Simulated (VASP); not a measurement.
Calculation: TPSS meta-GGA, VASP's PBE PAW potentials (set 64) (plane waves; VASP).

VASP input:

### INCAR
```
SYSTEM = TiN
PREC = Accurate; ENCUT = 520; LREAL = F
LASPH = T
EDIFF = 1E-7; NELM = 100; ALGO = Normal
LMAXMIX = 4; LMIXTAU = T
ISMEAR = 1; SIGMA = 0.1
METAGGA = TPSS
ISIF = 2
LWAVE = F; LCHARG = F
```

### POSCAR
```
TiN
3.0015170
  0.0000000000   0.7071067083   0.7071067083
  0.7071067083   0.0000000000   0.7071067083
  0.7071067083   0.7071067083   0.0000000000
Ti N
1 1
Cart
  0.0000000000   0.0000000000   0.0000000000
  0.7071067083   0.7071067083   0.7071067083
```

File KPOINTS:
```
Automatic mesh
0
Gamma
15 15 15
0 0 0
```

POTCAR, in this order: Ti_sv N (PBE.64 set). Program: vasp_std.

The run wrote:

File OSZICAR:
```
       N       E                     dE             d eps       ncg     rms          rms(c)
DAV:   1     0.111711786467E+03    0.11171E+03   -0.89589E+03  2880   0.169E+03
DAV:   2    -0.367755551444E+02   -0.14849E+03   -0.14255E+03  2976   0.416E+02
DAV:   3    -0.487506974113E+02   -0.11975E+02   -0.11680E+02  3844   0.114E+02
DAV:   4    -0.494052628499E+02   -0.65457E+00   -0.65014E+00  3864   0.241E+01
DAV:   5    -0.494301048054E+02   -0.24842E-01   -0.24838E-01  3932   0.391E+00    0.164E+01
DAV:   6    -0.275769324179E+02    0.21853E+02   -0.91558E+00  4460   0.428E+01    0.747E+00
DAV:   7    -0.379294376603E+02   -0.10353E+02   -0.35498E+01  3340   0.818E+01    0.131E+01
DAV:   8    -0.285908618082E+02    0.93386E+01   -0.31617E+01  3476   0.748E+01    0.349E+00
DAV:   9    -0.287251313449E+02   -0.13427E+00   -0.11167E+00  3388   0.126E+01    0.268E+00
DAV:  10    -0.287576368484E+02   -0.32506E-01   -0.69706E-01  3620   0.513E+00    0.163E+00
DAV:  11    -0.287378704458E+02    0.19766E-01   -0.29665E-01  3284   0.580E+00    0.873E-01
DAV:  12    -0.287314801624E+02    0.63903E-02   -0.16223E-02  3604   0.150E+00    0.857E-01
DAV:  13    -0.287418303385E+02   -0.10350E-01   -0.13443E-02  3332   0.126E+00    0.117E+00
DAV:  14    -0.287386077335E+02    0.32226E-02   -0.61312E-02  3208   0.228E+00    0.787E-01
DAV:  15    -0.287392377821E+02   -0.63005E-03   -0.32943E-03  3084   0.669E-01    0.755E-01
DAV:  16    -0.287383158482E+02    0.92193E-03   -0.46654E-04  3876   0.342E-01    0.591E-01
DAV:  17    -0.287371002689E+02    0.12156E-02   -0.25178E-03  3616   0.805E-01    0.241E-01
DAV:  18    -0.287368236242E+02    0.27664E-03   -0.84923E-04  3520   0.416E-01    0.873E-02
DAV:  19    -0.287367814168E+02    0.42207E-04   -0.34956E-04  3828   0.286E-01    0.343E-02
DAV:  20    -0.287368148143E+02   -0.33398E-04   -0.36934E-05  3596   0.908E-02    0.186E-02
DAV:  21    -0.287368084529E+02    0.63614E-05   -0.10998E-05  3340   0.350E-02    0.124E-02
DAV:  22    -0.287368103160E+02   -0.18630E-05   -0.13079E-06  3620   0.121E-02    0.783E-03
DAV:  23    -0.287368097256E+02    0.59032E-06   -0.91207E-07  2980   0.796E-03    0.628E-03
DAV:  24    -0.287368107326E+02   -0.10070E-05   -0.29917E-07  2556   0.553E-03    0.370E-03
DAV:  25    -0.287368105256E+02    0.20702E-06   -0.26237E-07  2696   0.661E-03    0.606E-04
DAV:  26    -0.287368106928E+02   -0.16718E-06   -0.65330E-08  1500   0.227E-03    0.249E-04
DAV:  27    -0.287368107374E+02   -0.44546E-07   -0.12584E-08  1444   0.106E-03
   1 F= -.28736811E+02 E0= -.28736920E+02  d E =0.327368E-03
```

OUTCAR:
```
------------------------ aborting loop because EDIFF is reached ----------------------------------------
  FORCE on cell =-STRESS in cart. coord.  units (eV):
  Direction    XX          YY          ZZ          XY          YZ          ZX
  --------------------------------------------------------------------------------------
  Total        0.0082049      0.0082049      0.0082049      0.0000000      0.0000000      0.0000000
  in kB        0.6875099      0.6875099      0.6875099      0.0000000      0.0000000      0.0000000
  external PRESSURE =       0.6875099 kB  Pullay stress =       0.0000000 kB
  volume of cell :       19.12
      direct lattice vectors                 reciprocal lattice vectors
     0.000000000  2.122392806  2.122392806    -0.235583158  0.235583158  0.235583158
     2.122392806  0.000000000  2.122392806     0.235583158 -0.235583158  0.235583158
     2.122392806  2.122392806  0.000000000     0.235583158  0.235583158 -0.235583158
 POSITION                                       TOTAL-FORCE (eV/Angst)
 -----------------------------------------------------------------------------------
      0.00000      0.00000      0.00000         0.000000      0.000000      0.000000
      2.12239      2.12239      2.12239        -0.000000     -0.000000      0.000000
 -----------------------------------------------------------------------------------
    total drift:                                0.000000     -0.000000     -0.000000
  FREE ENERGIE OF THE ION-ELECTRON SYSTEM (eV)
  ---------------------------------------------------
  free  energy   TOTEN  =       -28.7368107374 eV

  energy  without entropy=      -28.7371381055  energy(sigma->0) =      -28.73691986
```
(Selected blocks of OUTCAR.)

The compound is TiN in the rock salt structure. It was relaxed first. The electron count is odd and the run is not spin-polarised, which forces a metal.
